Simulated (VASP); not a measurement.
Runs of VASP 6.6.1 on SnC2. The structure is tetragonal, space group I4/mmm (No. 139). The conventional cell has a = 3.942 Å, b = 3.942 Å, c = 6.466 Å, α = 90.00°, β = 90.00°, γ = 90.00°. Around Sn (site symmetry 4/mmm) lie 10 C at 2.60 to 2.86 Å. Around C (site symmetry 4mm) lie 1 C at 1.26 Å. The cell comes from a database or a generator and needn't be the stable form of this composition.

```csv
task,cell,k mesh,cutoff (eV),smearing,gap on the mesh (eV),pressure (GPa),largest force (eV/Å)
single point,"I4/mmm, 16.74 Å³/atom",12 × 12 × 12,520,gaussian 0.02 eV,(b),0.2,(a)
relaxation of cell and atoms,relaxed,12 × 12 × 12,600,gaussian 0.02 eV,0.22,0.0,-
single point,"I4/mmm, 15.83 Å³/atom",12 × 12 × 12,520,gaussian 0.01 eV,none,4.0,0.16
single point,"I4/mmm, 12.03 Å³/atom",8 × 8 × 8,520,gaussian 0.1 eV,none,52.3,13.32
```

Alike in all rows: level LDA; potentials or basis VASP PAW LDA potentials, release 64 (Sn_d, C); no spin polarisation.

Task: Estimate the missing entries.

Result: (a) 0.09; (b) 0.23.

Caveats: spin-orbit coupling is left out, which moves the levels of the heavy elements (some runs); the standard files for N, O and F lose accuracy on very short bonds (some runs); the pressure on the cell as given is tens of GPa (some runs); forces of over 1 eV/Å show positions far from the minimum, so gaps and moduli don't describe the material at rest (some runs).

A k mesh can miss the band edges, and the runs leave out spin-orbit coupling on Sn.

A gap of «none» marks a metal or a gap under the smearing width.

Wall times with 3 atoms in the input: LDA single point (3 runs), 32 to 95 s each; LDA cell relaxation, 4.1 min. They ran on one MPI rank of Intel Xeon Platinum 8375C (Ice Lake). Launch command: `mpirun -np 1 vasp_std > vasp.out`. The times give a sense of scale, and aren't a controlled comparison. The hosts were shared with other jobs, which can slow a run.
